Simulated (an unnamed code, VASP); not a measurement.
# Al30Si13O71 (amorphous 46SiO2-54Al2O3 (mol %)): VASP beside the unnamed code, part 2 of 2

One calculation is typed for both programs; each brings its own data sets. How far apart do they land? Of the first pair: The structure shown is the start of the unnamed-code relaxation below; VASP solves that cell, so the two are compared at the walk's first step.

VASP 6.6.1 and the unnamed code.

So far. Step 3 (VASP: single point, PBE, start cell, pair 1): The run ends at a pressure of 4.55 GPa, with forces up to 1.9 eV/Å.

**6. VASP: single point, PBE, relaxed cell, pair 2**

Level of this step: PBE; plane waves and PAW (Si, Al, O) (VASP).

The same cell, functional, mesh and smearing now go to VASP, with its own data sets.

Contents of INCAR:

```
SYSTEM = Al30Si13O71
PREC = Accurate
ENCUT = 600
EDIFF = 1E-06
NELM = 120
ISMEAR = -1
SIGMA = 0.025
LREAL = Auto
ALGO = Normal
GGA = PE
NBANDS = 368
LORBIT = 11
LWAVE = .FALSE.
LCHARG = .FALSE.
ISIF = 2
LASPH = .TRUE.
GGA_COMPAT = .FALSE.
EFERMI = MIDGAP
NCORE = 4
```

Contents of POSCAR:

```
Al30Si13O71
1.0
   11.2503010000     -0.0994610000      0.0623020000
   -0.0994610000     11.4717390000     -0.0624440000
    0.0623020000     -0.0624440000     11.0509180000
Si Al O
13 30 71
Direct
    0.7652700000      0.5775500000      0.2949500000
    0.6427600000      0.1579100000      0.4679200000
    0.0658100000      0.1756700000      0.8057100000
    0.7897600000      0.9781000000      0.0829800000
    0.4916300000      0.5009900000      0.2707100000
    0.6780500000      0.6617500000      0.8829500000
    0.1309500000      0.9210000000      0.9000600000
    0.9286900000      0.5234400000      0.6103500000
    0.3954300000      0.4185800000      0.5275300000
    0.0766000000      0.3274300000      0.0437100000
    0.8635000000      0.8223300000      0.3152900000
    0.6629600000      0.2620800000      0.8469700000
    0.7048700000      0.2246900000      0.1079300000
    0.2943100000      0.7858500000      0.7086600000
    0.6824400000      0.4064600000      0.6070300000
    0.4972500000      0.8562300000      0.5431100000
    0.1488600000      0.9733400000      0.3956300000
    0.2935000000      0.9324000000      0.1252500000
    0.1847600000      0.6026100000      0.5276600000
    0.8117900000      0.1502300000      0.6992400000
    0.7968700000      0.8772300000      0.5832600000
    0.3134400000      0.5597800000      0.8488600000
    0.3944600000      0.7265600000      0.3751600000
    0.4293300000      0.1388500000      0.0828100000
    0.8579100000      0.5175100000      0.0283200000
    0.4025700000      0.0332600000      0.3620500000
    0.8728300000      0.8769500000      0.8356700000
    0.4474300000      0.6795600000      0.0801500000
    0.6437200000      0.9985000000      0.7301800000
    0.0144100000      0.2574600000      0.5490700000
[... 78 atom lines left out ...]
    0.1717700000      0.7161600000      0.6424800000
    0.8488000000      0.9178100000      0.4350700000
    0.1426800000      0.2528800000      0.4456000000
    0.0980900000      0.8912500000      0.5122300000
    0.8368500000      0.9018400000      0.2002700000
    0.6144500000      0.6349000000      0.7539100000
```

Contents of KPOINTS:

```
Automatic mesh
0
Gamma
1 1 1
0 0 0
```

Potentials, in the order of the species: Si, Al and O (PBE family, release 64).

Launch:

```console
$ mpirun -np 16 vasp_gam
```

Output:

```text
[... set-up lines as in an earlier step ...]
 entering main loop
       N       E                     dE             d eps       ncg     rms          rms(c)
DAV:   1     0.524010814097E+04    0.52401E+04   -0.35924E+05   752   0.169E+03
DAV:   2    -0.510681850890E+03   -0.57508E+04   -0.55603E+04   920   0.378E+02
DAV:   3    -0.969030412715E+03   -0.45835E+03   -0.45511E+03   864   0.112E+02
DAV:   4    -0.978048805845E+03   -0.90184E+01   -0.89820E+01   888   0.170E+01
[...]
DAV:  17    -0.853529547527E+03   -0.63435E-06   -0.17042E-04   928   0.353E-02    0.228E-02
DAV:  18    -0.853529546800E+03    0.72773E-06   -0.90782E-05   880   0.221E-02    0.112E-02
DAV:  19    -0.853529546713E+03    0.86846E-07   -0.97025E-06   880   0.830E-03
   1 F= -.85352955E+03 E0= -.85352955E+03  d E =0.000000E+00
```

Parts of OUTCAR (step 6):

```text
  Total       -2.0214450     -1.9933040     -2.2011110     -0.0403510     -0.0177675      0.2525751
  in kB       -2.2711234     -2.2395066     -2.4729808     -0.0453349     -0.0199621      0.2837718
  external PRESSURE =      -2.3278703 kB  Pullay stress =       0.0000000 kB

 POSITION                                       TOTAL-FORCE (eV/Angst)
 -----------------------------------------------------------------------------------
      8.57045      6.53097      3.27108        -0.052029      0.033173      0.055089
      7.24469      1.71835      5.20113        -0.058194      0.030855      0.009417
      0.77311      1.95838      8.89697         0.070508     -0.016229      0.001927
      8.79292     11.13678      0.90513         0.029526     -0.004963      0.060118
      5.49802      5.68142      2.99094        -0.003487      0.003102      0.032875
      7.61746      7.46885      9.75833        -0.038542      0.013874     -0.002064
[...]
6.40575      8.14545     10.81227         0.000280     -0.001163     -0.000364
      3.67004      4.60669      9.39960         0.004231     -0.018762     -0.003601
      1.32377      2.89297     10.12451        -0.005130      0.011442      0.010541
      5.95811     10.60091      9.10599        -0.012528      0.004847      0.004849
      3.08223      0.66344      5.02639        -0.012001      0.005785      0.001042
     10.22336      1.45956      6.27407        -0.003108      0.003841     -0.003990
      4.00734      2.88814      0.11040         0.008185     -0.003361      0.002184
[...]
-----------------------------------------------------------------------------------
    total drift:                               -0.042124     -0.001686     -0.003294

  FREE ENERGIE OF THE ION-ELECTRON SYSTEM (eV)
  ---------------------------------------------------
  free  energy   TOTEN  =      -853.5295467127 eV

  energy  without entropy=     -853.5295467127  energy(sigma->0) =     -853.52954671

[... 1 part as in an earlier step ...]

[... 2 further parts left out ...]
[key lines of the parts left out:]
E-fermi :   4.3538
```

The run ends at a pressure of -0.23 GPa, with forces up to 0.083 eV/Å.

**7. Side by side**

What differs besides the data sets and the points named for the pairs above, as far as they apply: the cutoff is 420 eV in the unnamed code and 600 eV in VASP (PREC = Accurate, projectors in real space). Total energies have different zeros and are not compared.

Compared:

| quantity | unnamed code | VASP | difference |
| --- | --- | --- | --- |
| pressure (GPa) | -0.01 | -0.23 | +0.23 |
| gap on the k mesh (eV) | 3.403 | 3.390 | +0.014 |

The largest component of a force difference here is 65 meV/Å. A gap on the mesh is an upper bound, since the band edges may lie between its points.

**8. Results**

```yaml
r_m_s_force_difference_single_point_pbe_start_cell_pair_1: 3.6 % of the r.m.s. force
r_m_s_force_difference_single_point_pbe_relaxed_cell_pair_2: 19 meV/Å
```

**Reading.** The r.m.s. force difference is 19 meV/Å (single point, PBE, relaxed cell, pair 2), beyond the 12 meV/Å picked in this series as the mark of a large difference. What causes the difference of the single point, PBE, start cell, pair 1 pair stays open here. What causes the difference of the single point, PBE, relaxed cell, pair 2 pair stays open here. Such differences can come from data sets, numerical settings and the points named under the comparisons, not from the functional's error against experiment.

[Lines on the potential files, build, host, timing and source positions are cut from VASP's logs without a mark.]

[Logs are printed without paths, hosts, clocks, repeated set-up lines and the standing remarks that a program may print on its own settings, such as how far it seeks lower states.]

[Hosts, paths, dates, database ids (printed as entryN), source tags and the programs' standing remarks are cut or masked in the printed files.]

[VASP runs that did not converge can be left out without a line of their own.]
